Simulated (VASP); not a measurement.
Level of theory: HSE06 screened hybrid, VASP's PBE PAW potentials (set 64) (plane waves; VASP 6.6.1).

Input for VASP

File POSCAR:
```
Ga32As31S
1
   11.5222104216     0.0000000000     0.0000000000
    0.0000000000    11.5222104216     0.0000000000
    0.0000000000     0.0000000000    11.5222104216
Ga As S
32 31 1
Direct
  0.4992439009   0.0002325287   0.0000428610
  0.7499460568   0.2499281194   0.9990237949
  0.7497940301   0.9990079853   0.2498396751
  0.0002431257   0.9998268471   0.9997919106
  0.2498404601   0.2490766197   0.9998282808
  0.4999900561   0.5001489434   0.9988272844
  0.7509036738   0.7496961256   0.0000331141
  0.2499580919   0.0000476593   0.2492849775
  0.4974181000   0.2479735748   0.2476072007
  0.7507563773   0.5009815860   0.2482315913
  0.4997809643   0.9989646343   0.4997750975
  0.7513882736   0.2470890931   0.5016448564
  0.7509021688   0.9997495348   0.7501036702
  0.9995783226   0.5008517087   0.0001075877
  0.2498123039   0.7502690252   0.9997759507
  0.0008564010   0.2501795294   0.2499701561
  0.2487743767   0.4999206525   0.2498923159
  0.5001370984   0.7511011038   0.2498272283
  0.9999303485   0.9999773983   0.5009255845
  0.2490030204   0.2499645475   0.4998752583
  0.4969720906   0.5024528635   0.5021382527
  0.7499330284   0.7505448876   0.4997663316
  0.2497928454   0.9998503179   0.7502304539
  0.5000028777   0.2502858945   0.7509094273
  0.7498476844   0.4996595183   0.7503474975
  0.9993532167   0.7494832678   0.2494486477
  0.0002734080   0.4998054243   0.4998706376
  0.2496159407   0.7501210699   0.5009291636
  0.9995195444   0.2495034984   0.7494926611
  0.2497040848   0.5008049891   0.7500405811
  0.4993695152   0.7499082330   0.7497694076
  0.0002124271   0.7501604403   0.7502031166
  0.6257489262   0.1254112615   0.1253339464
  0.8744057770   0.3741259635   0.1254500549
  0.8746716482   0.1251694479   0.3739447263
  0.1249357188   0.1249566139   0.1250179299
  0.3751025066   0.3760106573   0.1250621968
  0.6240793687   0.6245485394   0.1253620842
  0.8750338792   0.8749761523   0.1249612877
  0.3752142362   0.1253147681   0.3757812210
  0.8740814311   0.6240858895   0.3756498701
  0.6238502583   0.1250377556   0.6248159814
  0.8741780988   0.3754957624   0.6241757689
  0.8750983547   0.1249920288   0.8749896851
  0.1248637882   0.6251345582   0.1249260196
  0.3749398085   0.8750864344   0.1249207186
  0.1248567814   0.3750143883   0.3751162124
  0.3749809113   0.6249905034   0.3737980048
  0.6250556519   0.8749928890   0.3750291650
  0.1250081532   0.1250400607   0.6250729854
  0.3750864416   0.3741515813   0.6247358588
  0.6256927953   0.6245604950   0.6245039728
  0.8749884161   0.8747756683   0.6249741166
  0.3750179561   0.1250146942   0.8749043824
  0.6250821501   0.3750456219   0.8749569824
  0.8748943063   0.6248672184   0.8747221150
  0.1247507066   0.8749312814   0.3748863908
  0.1246980605   0.6248861524   0.6249547960
  0.3749224737   0.8750270194   0.6250603767
  0.1247065471   0.3749604120   0.8750319633
  0.3749117980   0.6251358752   0.8749280869
  0.6249402305   0.8748989887   0.8751521726
  0.1250254356   0.8750190960   0.8750289810
  0.6238545699   0.3745765998   0.3752173715
```

KPOINTS:
```
Automatic mesh
0
Gamma
1 1 1
0 0 0
```

### INCAR
```
AEXX  =  0.25
ALGO  =  Normal
EDIFF  =  1E-5
ENCUT  =  400
GGA  =  PE
HFSCREEN  =  0.2
ISIF  =  0
ISMEAR  =  0
ISPIN  =  2
ISYM  =  0
LASPH  =  .TRUE.
LCHARG  =  .FALSE.
LHFCALC  =  .TRUE.
LMAXMIX  =  4
LORBIT  =  10
LREAL  =  Auto
LWAVE  =  .FALSE.
MAGMOM  =  64*0.0156
NELECT  =  255.0
NELM  =  50
NELMIN  =  4
NUPDOWN  =  1
PREC  =  Normal
PRECFOCK  =  Fast
SIGMA  =  0.05
SYSTEM  =  Ga32As31S
```

POTCAR, in this order: Ga As S (PBE.64 set). Program: vasp_gam. Read from the step before: WAVECAR.

What VASP printed:

**OSZICAR**
```
       N       E                     dE             d eps       ncg     rms          rms(c)
DAV:   1    -0.316464473960E+03   -0.31646E+03   -0.22043E+01   648   0.124E+01    0.137E+01
DAV:   2    -0.316610078531E+03   -0.14560E+00   -0.66373E-01   738   0.142E+00    0.915E+00
DAV:   3    -0.316563205699E+03    0.46873E-01   -0.36028E-02   756   0.336E-01    0.537E+00
DAV:   4    -0.316556895282E+03    0.63104E-02   -0.19270E-02   738   0.236E-01    0.306E+00
DAV:   5    -0.316557627724E+03   -0.73244E-03   -0.11052E-02   720   0.177E-01    0.172E+00
DAV:   6    -0.316555110059E+03    0.25177E-02   -0.32692E-03   720   0.101E-01    0.952E-01
DAV:   7    -0.316554092676E+03    0.10174E-02   -0.80524E-04   711   0.527E-02    0.521E-01
DAV:   8    -0.316553772637E+03    0.32004E-03   -0.22769E-04   720   0.291E-02    0.283E-01
DAV:   9    -0.316553682652E+03    0.89985E-04   -0.69126E-05   702   0.162E-02    0.153E-01
DAV:  10    -0.316553662291E+03    0.20361E-04   -0.19316E-05   432   0.894E-03    0.845E-02
DAV:  11    -0.316553661657E+03    0.63447E-06   -0.11084E-05   405   0.666E-03
   1 F= -.31655366E+03 E0= -.31655326E+03  d E =-.795162E-03  mag=     1.0000
```

**OUTCAR**
```
------------------------ aborting loop because EDIFF is reached ----------------------------------------
  volume of cell :     1529.70
      direct lattice vectors                 reciprocal lattice vectors
    11.522210422  0.000000000  0.000000000     0.086788903  0.000000000  0.000000000
     0.000000000 11.522210422  0.000000000     0.000000000  0.086788903  0.000000000
     0.000000000  0.000000000 11.522210422     0.000000000  0.000000000  0.086788903
  FREE ENERGIE OF THE ION-ELECTRON SYSTEM (eV)
  ---------------------------------------------------
  free  energy   TOTEN  =      -316.5536616567 eV

  energy  without entropy=     -316.5528664942  energy(sigma->0) =     -316.55326408

  exchange ACFDT corr.  =         0.00000000  see jH, gK, PRB 81, 115126

 total charge

# of ion       s       p       d       tot
------------------------------------------
    1        1.079   1.170   0.133   2.382
    2        1.080   1.178   0.135   2.393
    3        1.080   1.178   0.135   2.393
    4        1.079   1.173   0.134   2.387
    5        1.079   1.169   0.133   2.381
    6        1.080   1.177   0.135   2.392
    7        1.079   1.167   0.133   2.379
    8        1.079   1.170   0.133   2.381
    9        1.082   1.091   0.134   2.307
   10        1.082   1.087   0.133   2.302
   11        1.080   1.178   0.135   2.393
   12        1.084   1.086   0.132   2.302
   13        1.079   1.167   0.132   2.378
   14        1.079   1.167   0.133   2.379
   15        1.079   1.174   0.134   2.387
   16        1.080   1.177   0.135   2.392
   17        1.080   1.177   0.135   2.392
   18        1.080   1.177   0.135   2.392
   19        1.079   1.167   0.133   2.379
   20        1.080   1.178   0.135   2.393
   21        1.084   1.087   0.133   2.304
   22        1.080   1.177   0.135   2.393
   23        1.079   1.174   0.134   2.387
   24        1.080   1.177   0.135   2.392
   25        1.080   1.178   0.135   2.393
   26        1.079   1.167   0.133   2.379
   27        1.080   1.178   0.135   2.393
   28        1.079   1.167   0.133   2.379
   29        1.079   1.168   0.133   2.380
   30        1.079   1.168   0.133   2.379
   31        1.079   1.168   0.133   2.380
   32        1.079   1.173   0.134   2.387
   33        1.210   1.610   0.025   2.845
   34        1.211   1.607   0.025   2.844
   35        1.211   1.607   0.025   2.844
   36        1.209   1.613   0.026   2.848
   37        1.211   1.608   0.025   2.844
   38        1.211   1.607   0.025   2.844
   39        1.209   1.613   0.025   2.847
   40        1.210   1.610   0.025   2.845
   41        1.210   1.610   0.025   2.845
   42        1.211   1.607   0.025   2.843
   43        1.210   1.610   0.025   2.846
   44        1.209   1.613   0.025   2.847
   45        1.209   1.612   0.025   2.847
   46        1.209   1.613   0.026   2.848
   47        1.210   1.614   0.026   2.850
   48        1.211   1.607   0.025   2.843
   49        1.210   1.614   0.026   2.850
   50        1.209   1.613   0.025   2.848
   51        1.211   1.608   0.025   2.844
   52        1.210   1.610   0.025   2.846
   53        1.209   1.613   0.025   2.848
   54        1.209   1.613   0.026   2.848
   55        1.210   1.615   0.026   2.850
   56        1.209   1.613   0.025   2.848
   57        1.210   1.603   0.025   2.839
   58        1.209   1.613   0.025   2.848
   59        1.209   1.613   0.025   2.848
   60        1.210   1.603   0.025   2.838
   61        1.209   1.613   0.025   2.848
   62        1.210   1.604   0.025   2.839
   63        1.209   1.613   0.025   2.848
   64        1.318   2.366   0.000   3.685
--------------------------------------------------
tot         73.390  89.482   5.062 167.933

 magnetization (x)

# of ion       s       p       d       tot
------------------------------------------
    1       -0.001   0.000   0.002   0.001
    2       -0.001   0.003   0.003   0.004
    3       -0.001   0.003   0.003   0.005
    4       -0.001   0.002   0.003   0.004
    5       -0.001   0.000   0.002   0.001
    6       -0.001   0.003   0.003   0.005
    7       -0.001   0.003   0.003   0.005
    8       -0.001   0.000   0.002   0.001
    9        0.000  -0.002   0.001  -0.000
   10       -0.001   0.002   0.002   0.003
   11       -0.001   0.003   0.003   0.005
   12       -0.001   0.003   0.002   0.004
   13       -0.001   0.003   0.003   0.005
   14       -0.001   0.003   0.003   0.004
   15       -0.001   0.002   0.003   0.003
   16       -0.002   0.004   0.003   0.005
   17       -0.001   0.003   0.003   0.004
   18       -0.002   0.004   0.003   0.005
   19       -0.001   0.003   0.003   0.005
   20       -0.001   0.003   0.003   0.004
   21       -0.001   0.002   0.002   0.003
...
```
(Selected blocks of OUTCAR.)

The cell is charged, with a uniform compensating background. The supercell is sampled at Γ alone, which is coarse: total energies, pressure and levels can be off, energies of defects by several tenths of an eV.

The cell is a supercell with a defect, built from GaAs (zinc blende): S_As, charge +2. Sulfur on an arsenic site is a single donor, so the second electron comes out of the valence band: the unpaired spin is a hole spread over the arsenic atoms of the whole cell, not a level bound to the defect. The cell's shape comes from a PBE relaxation.
